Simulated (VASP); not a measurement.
Here is the system:

```
CELL_PARAMETERS angstrom
      0.00000     2.26517     2.25743
      2.17943     0.00000     2.25743
      2.17943     2.26517     0.00000
ATOMIC_POSITIONS crystal
  Nb 0.00000 0.00000 0.00000
  C  0.48620 0.51380 0.51380
```

Computed with PBE GGA, VASP's PBE PAW potentials (set 64) (plane waves; VASP 6.6.1). Numerical set-up: 520 eV cut-off, 13×13×13 Γ-centred mesh, first-order Methfessel-Paxton smearing of 0.10 eV, potentials Nb_sv C.

Q: Predict the energy per atom (σ→0), pressure, band gap (on the k-mesh) with the smallest direct gap where there is one.

A: 
```yaml
band gap (on the k-mesh): none (metal, semimetal or under 0.01 eV)
energy per atom (σ→0): -10.240 eV/atom
pressure: 46.1 kbar
```

Total energies compare only between runs with the same potentials, cut-off and functional.

The compound is NbC in the rock salt structure. The cell was not relaxed at this level, atoms are displaced from their ideal sites. The electron count is odd and the run is not spin-polarised, which forces a metal. VASP warned that the highest band is occupied, so more bands are needed.
